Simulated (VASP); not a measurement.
Level of theory: PW91 GGA, VASP's PBE PAW potentials (set 64) (plane waves; VASP).

VASP input:

**KPOINTS**
```
Automatic mesh
0
Gamma
5 5 4
0 0 0
```

POSCAR:
```
Te
1
    2.2818002383    -3.9521936234    -0.0000000000
    2.2818002383     3.9521936234     0.0000000000
    0.0000000000     0.0000000000     5.9143724815
Te
3
Direct
  0.0000000000   0.2676260513   0.6666670000
  0.7323739487   0.7323739487   0.0000000000
  0.2676260513   0.0000000000   0.3333330000
```

INCAR:
```
# general
SYSTEM  = Te
PREC    = Accurate
ENCUT   = 520
LREAL   = .False.
LASPH   = .True.

# electronic loop
EDIFF   = 1E-6
NELM    = 100
ALGO    = Normal
LMAXMIX = 4

# smearing
ISMEAR  = 0
SIGMA   = 0.05

# functional
GGA     = 91

# ions
IBRION  = 2
NSW     = 60
ISIF    = 3
EDIFFG  = -0.02

# output
LWAVE   = .False.
LCHARG  = .False.
```

POTCAR, in this order: Te (PBE.64 set). Program: vasp_std.

Task: What does the run give for the energy per atom (σ→0), volume per atom?

Result: 
- energy per atom (σ→0): -3.164 eV/atom
- volume per atom: 35.29 Å³/atom

### OSZICAR
```
...
       N       E                     dE             d eps       ncg     rms          rms(c)
DAV:   1    -0.949155157832E+01   -0.89636E-03   -0.98007E-02   447   0.164E+00    0.321E-01
DAV:   2    -0.949122896363E+01    0.32261E-03   -0.25277E-03   467   0.322E-01    0.874E-02
DAV:   3    -0.949109032007E+01    0.13864E-03   -0.19901E-04   517   0.894E-02    0.648E-02
DAV:   4    -0.949106316303E+01    0.27157E-04   -0.11760E-04   467   0.665E-02    0.203E-02
DAV:   5    -0.949106556139E+01   -0.23984E-05   -0.10964E-05   462   0.207E-02    0.849E-03
DAV:   6    -0.949106568209E+01   -0.12070E-06   -0.29378E-07   226   0.460E-03
   5 F= -.94910657E+01 E0= -.94910657E+01  d E =-.930694E-03
```

The compound is Te in the trig structure. This run relaxes it. Symmetry was kept, so distortions that lower it aren't found. The start is the result of an earlier pass.
